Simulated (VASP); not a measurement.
All values below come from PBE GGA with D4 dispersion, VASP's PBE PAW potentials (set 64) (plane waves; VASP).

VASP ran on this input.

**INCAR**
```
SYSTEM = Au
PREC = Accurate; ENCUT = 520; LREAL = F
LASPH = T; ICHARG = 11
EDIFF = 1E-7; NELM = 100; ALGO = Normal
LMAXMIX = 6
ISMEAR = 0; SIGMA = 0.05
GGA = PE; IVDW = 13
LWAVE = F; LCHARG = F; LORBIT = 11
```

POSCAR:
```
Au
1
    0.0000000000     2.0521130233     2.0521130233
    2.0521130233     0.0000000000     2.0521130233
    2.0521130233     2.0521130233     0.0000000000
Au
1
Direct
  0.0000000000   0.0000000000   0.0000000000
```

File KPOINTS:
```
k-points along high-symmetry lines
15
Line-mode
Reciprocal
  0.000000   0.000000   0.000000 ! GAMMA
  0.500000   0.000000   0.500000 ! X

  0.500000   0.000000   0.500000 ! X
  0.625000   0.250000   0.625000 ! U

  0.375000   0.375000   0.750000 ! K
  0.000000   0.000000   0.000000 ! GAMMA

  0.000000   0.000000   0.000000 ! GAMMA
  0.500000   0.500000   0.500000 ! L

  0.500000   0.500000   0.500000 ! L
  0.500000   0.250000   0.750000 ! W

  0.500000   0.250000   0.750000 ! W
  0.500000   0.000000   0.500000 ! X
```

POTCAR, in this order: Au (PBE.64 set). Program: vasp_std. Read from the step before: CHGCAR.

Output of the run:

File OSZICAR:
```
       N       E                     dE             d eps       ncg     rms          rms(c)
DAV:   1     0.478760840837E+02    0.47876E+02   -0.58884E+03  1724   0.108E+03
DAV:   2    -0.290779854103E+01   -0.50784E+02   -0.46332E+02  1691   0.204E+02
DAV:   3    -0.335260845149E+01   -0.44481E+00   -0.44445E+00  1908   0.201E+01
DAV:   4    -0.335383638377E+01   -0.12279E-02   -0.12279E-02  1843   0.111E+00
DAV:   5    -0.335384510806E+01   -0.87243E-05   -0.87237E-05  1866   0.867E-02
DAV:   6    -0.335384519211E+01   -0.84047E-07   -0.83964E-07  1859   0.761E-03
   1 F= -.40233013E+01 E0= -.40232989E+01  d E =-.485794E-05
```

OUTCAR:
```
 val. band max:       10.0691157709   @ k =   0.5000   0.4286   0.5714

 cond. band min:      10.3021669081   @ k =   0.5000   0.0000   0.5000



 k-point     1 :       0.0000    0.0000    0.0000
  band No.  band energies     occupation
      1      -0.4666      2.00000
      2       4.6228      2.00000
      3       4.6228      2.00000
      4       4.6228      2.00000
      5       6.1001      2.00000
      6       6.1001      2.00000
      7      23.7815      0.00000
      8      27.7008      0.00000
      9      27.7008      0.00000

 k-point     2 :       0.0357    0.0000    0.0357
  band No.  band energies     occupation
      1      -0.4077      2.00000
      2       4.5924      2.00000
      3       4.6490      2.00000
      4       4.6490      2.00000
      5       6.0676      2.00000
      6       6.1131      2.00000
      7      23.8527      0.00000
      8      27.4740      0.00000
      9      27.6654      0.00000

 k-point     3 :       0.0714    0.0000    0.0714
  band No.  band energies     occupation
      1      -0.2323      2.00000
      2       4.5036      2.00000
      3       4.7271      2.00000
      4       4.7271      2.00000
      5       5.9732      2.00000
      6       6.1514      2.00000
      7      24.0617      0.00000
      8      26.9657      0.00000
      9      27.5333      0.00000

 k-point     4 :       0.1071    0.0000    0.1071
  band No.  band energies     occupation
      1       0.0547      2.00000
      2       4.3637      2.00000
      3       4.8564      2.00000
      4       4.8564      2.00000
      5       5.8271      2.00000
      6       6.2137      2.00000
      7      24.3952      0.00000
      8      26.4183      0.00000
      9      27.2355      0.00000

 k-point     5 :       0.1429    0.0000    0.1429
  band No.  band energies     occupation
      1       0.4432      2.00000
      2       4.1835      2.00000
      3       5.0346      2.00000
      4       5.0346      2.00000
...
```

The density is held fixed in this step, so its total energy and stress have no physical meaning. Unless said otherwise, spin-orbit coupling is left out, though it shifts the bands of the heavy elements here.

Gold is a metal: the "val. band max" and "cond. band min" in the log are only the nearest levels below and above the Fermi level at the sampled k-points, and the space between them is no band gap.

The crystal is Au in the fcc structure. It was relaxed first.
